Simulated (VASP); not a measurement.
OSZICAR of a VASP run on ZrN (space group Fm-3m):

OSZICAR:
```
       N       E                     dE             d eps       ncg     rms          rms(c)
DAV:   1     0.143613161674E+03    0.14361E+03   -0.93378E+03  4032   0.146E+03
DAV:   2    -0.150796991564E+02   -0.15869E+03   -0.15153E+03  4856   0.407E+02
DAV:   3    -0.255175527921E+02   -0.10438E+02   -0.10346E+02  6936   0.903E+01
DAV:   4    -0.259157895619E+02   -0.39824E+00   -0.39800E+00  4920   0.152E+01
DAV:   5    -0.259239825683E+02   -0.81930E-02   -0.81921E-02  6128   0.189E+00    0.243E+01
DAV:   6    -0.225826229322E+02    0.33414E+01   -0.17121E+01  4712   0.340E+01    0.104E+01
DAV:   7    -0.225221125555E+02    0.60510E-01   -0.14822E+00  5976   0.891E+00    0.711E+00
DAV:   8    -0.224980857557E+02    0.24027E-01   -0.20959E-01  4568   0.397E+00    0.669E-01
DAV:   9    -0.224913808890E+02    0.67049E-02   -0.48947E-02  5416   0.150E+00    0.352E-01
DAV:  10    -0.224911475975E+02    0.23329E-03   -0.48467E-03  4704   0.735E-01    0.181E-01
DAV:  11    -0.224911537137E+02   -0.61161E-05   -0.19928E-04  5512   0.159E-01    0.377E-02
DAV:  12    -0.224911536410E+02    0.72672E-07   -0.27566E-05  5128   0.511E-02    0.170E-02
DAV:  13    -0.224911512027E+02    0.24383E-05   -0.83324E-06  4656   0.250E-02    0.500E-03
DAV:  14    -0.224911512134E+02   -0.10669E-07   -0.31529E-07  2576   0.688E-03
   1 F= -.22491151E+02 E0= -.22490636E+02  d E =-.103133E-02  mag=    -0.0000     0.0000     0.0000
       N       E                     dE             ncg
```

Problem. Which electronic solver shows in the log?

Solution. It is blocked Davidson (ALGO = Normal, or the opening steps of other solvers). The INCAR had ALGO = Normal.

Problem. How was spin treated?

Solution. With non-collinear spinors: mag has three components.

Problem. Can the final energy be trusted as converged?

Solution. The calculation finished and met its thresholds. It stopped with EDIFF = 1E-6, NELM = 100 (LDA (Ceperley-Alder, Perdew-Zunger) with spin-orbit coupling, plane waves, VASP's LDA PAW potentials (set 64)).

The structure comes from a computed database's ZrN entry (Fm-3m); how it stands against other phases isn't given here. It was relaxed first.
